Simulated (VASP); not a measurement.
Level of theory: LDA (Ceperley-Alder, Perdew-Zunger), VASP's LDA PAW potentials (set 64) (plane waves; VASP 6.6.1).

The input files of a VASP run:

File KPOINTS:
```
Automatic
0
gamma
 9 9 6
0 0 0
```

POSCAR:
```
C
1
    2.4754427829     0.0000000000     0.0000000000
    0.0000000000     2.5004472555     0.0000000000
    0.0000000000     0.0000000000     3.5496332723
C
4
Direct
  0.0000000000   0.0000000000   0.0000000000
  0.5000000000   0.0000000000   0.2500000000
  0.5000000000   0.5000000000   0.5000000000
  0.0000000000   0.5000000000   0.7500000000
```

INCAR:
```
SYSTEM = C
PREC = Accurate
ENCUT = 620
EDIFF = 1E-6
NELM = 100
ALGO = Normal
LREAL = .FALSE.
LASPH = .TRUE.
ISMEAR = 0
SIGMA = 0.05
LWAVE = .FALSE.
LCHARG = .FALSE.
IBRION = 2
ISIF = 3
NSW = 30
EDIFFG = -0.01
LATTICE_CONSTRAINTS = .FALSE. .FALSE. .TRUE.
```

POTCAR, in this order: C (LDA.64 set). Program: vasp_std.

The resulting files:

File OSZICAR:
```
       N       E                     dE             d eps       ncg     rms          rms(c)
DAV:   1     0.362842223335E+02    0.36284E+02   -0.98680E+03  2400   0.152E+03
DAV:   2    -0.395757522664E+02   -0.75860E+02   -0.69374E+02  3556   0.232E+02
DAV:   3    -0.422210282880E+02   -0.26453E+01   -0.26291E+01  3120   0.410E+01
DAV:   4    -0.422442202559E+02   -0.23192E-01   -0.23168E-01  2988   0.444E+00
DAV:   5    -0.422445679792E+02   -0.34772E-03   -0.34758E-03  3032   0.509E-01    0.835E+00
DAV:   6    -0.409502696144E+02    0.12943E+01   -0.90437E-01  2612   0.753E+00    0.484E+00
DAV:   7    -0.405002158637E+02    0.45005E+00   -0.10194E+00  2696   0.810E+00    0.107E+00
DAV:   8    -0.404995538355E+02    0.66203E-03   -0.18236E-02  3000   0.119E+00    0.456E-02
DAV:   9    -0.404995389289E+02    0.14907E-04   -0.22509E-04  2772   0.135E-01    0.244E-02
DAV:  10    -0.404995434034E+02   -0.44745E-05   -0.70928E-06  3040   0.240E-02    0.393E-03
DAV:  11    -0.404995430066E+02    0.39686E-06   -0.94119E-07  1980   0.830E-03
   1 F= -.40499543E+02 E0= -.40499543E+02  d E =-.404995E+02
       N       E                     dE             d eps       ncg     rms          rms(c)
DAV:   1    -0.404997568314E+02   -0.21343E-03   -0.11085E-01  2692   0.334E+00    0.150E-01
DAV:   2    -0.404996024293E+02    0.15440E-03   -0.18492E-03  2936   0.403E-01    0.910E-02
DAV:   3    -0.404994726068E+02    0.12982E-03   -0.27100E-04  2772   0.139E-01    0.115E-02
DAV:   4    -0.404994723161E+02    0.29076E-06   -0.61160E-06  3012   0.233E-02
   2 F= -.40499472E+02 E0= -.40499472E+02  d E =0.706905E-04
       N       E                     dE             d eps       ncg     rms          rms(c)
DAV:   1    -0.405005119892E+02   -0.10394E-02   -0.28602E-02  2656   0.169E+00    0.759E-02
DAV:   2    -0.405004723585E+02    0.39631E-04   -0.47479E-04  2984   0.204E-01    0.463E-02
DAV:   3    -0.405004386908E+02    0.33668E-04   -0.70943E-05  2768   0.706E-02    0.585E-03
DAV:   4    -0.405004385939E+02    0.96951E-07   -0.14535E-06  2148   0.117E-02
   3 F= -.40500439E+02 E0= -.40500439E+02  d E =-.895587E-03
       N       E                     dE             d eps       ncg     rms          rms(c)
DAV:   1    -0.405003057037E+02    0.13299E-03   -0.20093E-02  2612   0.137E+00    0.337E-02
DAV:   2    -0.405003144142E+02   -0.87106E-05   -0.27131E-04  2980   0.153E-01    0.215E-02
DAV:   3    -0.405003059365E+02    0.84777E-05   -0.19549E-05  2844   0.447E-02    0.240E-03
DAV:   4    -0.405003059754E+02   -0.38889E-07   -0.16875E-06  2432   0.121E-02
   4 F= -.40500306E+02 E0= -.40500306E+02  d E =0.132618E-03
       N       E                     dE             d eps       ncg     rms          rms(c)
DAV:   1    -0.405004777859E+02   -0.17185E-03   -0.91679E-03  2596   0.924E-01    0.225E-02
DAV:   2    -0.405004817736E+02   -0.39877E-05   -0.12326E-04  2980   0.103E-01    0.145E-02
DAV:   3    -0.405004779114E+02    0.38622E-05   -0.89511E-06  2848   0.302E-02    0.164E-03
DAV:   4    -0.405004779231E+02   -0.11670E-07   -0.72954E-07  1536   0.820E-03
   5 F= -.40500478E+02 E0= -.40500478E+02  d E =-.393292E-04
```

File OUTCAR:
```
------------------------ aborting loop because EDIFF is reached ----------------------------------------
  FORCE on cell =-STRESS in cart. coord.  units (eV):
  Direction    XX          YY          ZZ          XY          YZ          ZX
  --------------------------------------------------------------------------------------
  Total        1.5585963     -0.1074632     -0.0012221      0.0000000      0.0000000      0.0000000
  in kB      114.0414685     -7.8630148     -0.0894233      0.0000000      0.0000000      0.0000000
  external PRESSURE =      35.3630101 kB  Pullay stress =       0.0000000 kB
  volume of cell :       21.90
      direct lattice vectors                 reciprocal lattice vectors
     2.475442783  0.000000000  0.000000000     0.403968133  0.000000000  0.000000000
     0.000000000  2.500447256  0.000000000     0.000000000  0.399928452  0.000000000
     0.000000000  0.000000000  3.537617228     0.000000000  0.000000000  0.282676145
 POSITION                                       TOTAL-FORCE (eV/Angst)
 -----------------------------------------------------------------------------------
      0.00000      0.00000      3.53702         0.000000     -0.000000      0.000035
      1.23772      0.00000      0.88500        -0.000000      0.000000     -0.000035
      1.23772      1.25022      1.76821         0.000000     -0.000000      0.000035
      0.00000      1.25022      2.65381         0.000000      0.000000     -0.000035
 -----------------------------------------------------------------------------------
    total drift:                                0.000000      0.000000      0.000000
  FREE ENERGIE OF THE ION-ELECTRON SYSTEM (eV)
  ---------------------------------------------------
  free  energy   TOTEN  =       -40.5004779231 eV

  energy  without entropy=      -40.5004779231  energy(sigma->0) =      -40.50047792

 reached required accuracy - stopping structural energy minimisation
```
(Selected blocks of OUTCAR.)

**CONTCAR**
```
C
   1.00000000000000
     2.4754427829000001    0.0000000000000000    0.0000000000000000
     0.0000000000000000    2.5004472555000001    0.0000000000000000
     0.0000000000000000    0.0000000000000000    3.5376172282361926
  C
     4
Direct
     0.0000000000000000    0.0000000000000000    0.9998305507758145
     0.5000000000000000    0.0000000000000000    0.2501694492241856
     0.5000000000000000    0.5000000000000000    0.4998305507758144
     0.0000000000000000    0.5000000000000000    0.7501694492241855
```

The compound is C in the diamond structure. This is a bulk cell without surfaces, strained as an epitaxial (001) film would be: the in-plane strain is held at -1 % along the first axis and +0 % along the second, and only the third axis relaxes. Symmetry was kept, so distortions that lower it aren't found.
